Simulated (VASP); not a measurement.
All values below come from LDA (Ceperley-Alder, Perdew-Zunger), VASP's LDA PAW potentials (set 64) (plane waves; VASP).

A VASP calculation is set up with these files.

### KPOINTS
```
kpoints
0
gamma
16 16 16
0 0 0
```

### POSCAR
```
MoN
4.272670
  0.0000000000   0.5000000559   0.5000000559
  0.5000000559   0.0000000000   0.5000000559
  0.5000000559   0.5000000559   0.0000000000
Mo N
1 1
direct
  0.0000000000   0.0000000000   0.0000000000
  0.5000000000   0.5000000000   0.5000000000
```

### INCAR
```
LWAVE  =  .False.
PREC  =  Accurate
LREAL  =  .False.
ENCUT  =  520
LASPH  =  .True.   ! aspherical one-centre terms
NEDOS  =  601
ISIF  =  2   ! forces and stress, cell fixed
NELM  =  100   ! most electronic steps
ALGO  =  Normal
SYSTEM  =  MoN
LMAXMIX  =  4   ! l cut-off of mixed one-centre charges
ISMEAR  =  -5   ! tetrahedra, Bloechl
LCHARG  =  .True.
EDIFF  =  1E-7
LORBIT  =  11   ! lm-projected
```

POTCAR, in this order: Mo_sv N (LDA.64 set). Program: vasp_std.

For a metal the tetrahedron method with Blöchl corrections gives inexact stress and forces.

Q: Estimate the energy per atom (σ→0), band gap (on the k-mesh).

A: 
```json
{
 "energy per atom (σ→0)": "-10.891 eV/atom",
 "band gap (on the k-mesh)": "none (metal, semimetal or under 0.01 eV)"
}
```

**OSZICAR**
```
...
DAV:   8    -0.217966747097E+02    0.29010E-01   -0.28208E-01  4225   0.551E+00    0.393E+00
DAV:   9    -0.217831816170E+02    0.13493E-01   -0.22172E-02  4125   0.171E+00    0.845E-01
DAV:  10    -0.217818619469E+02    0.13197E-02   -0.45753E-03  4370   0.727E-01    0.149E-01
DAV:  11    -0.217818430918E+02    0.18855E-04   -0.45176E-05  4150   0.718E-02    0.517E-02
DAV:  12    -0.217818360214E+02    0.70704E-05   -0.22377E-05  4375   0.464E-02    0.685E-03
DAV:  13    -0.217818370456E+02   -0.10242E-05   -0.76050E-07  4380   0.979E-03    0.719E-04
DAV:  14    -0.217818369962E+02    0.49387E-07   -0.12929E-08  1930   0.138E-03
   1 F= -.21781837E+02 E0= -.21781837E+02  d E =0.000000E+00
```

The structure was generated: MoN was put into the rock salt type (Fm-3m), which need not be its known phase. It was relaxed first, which changed the volume by -32 %. The electron count is odd and the run is not spin-polarised, which forces a metal. VASP warned that the highest band is occupied, so more bands are needed.
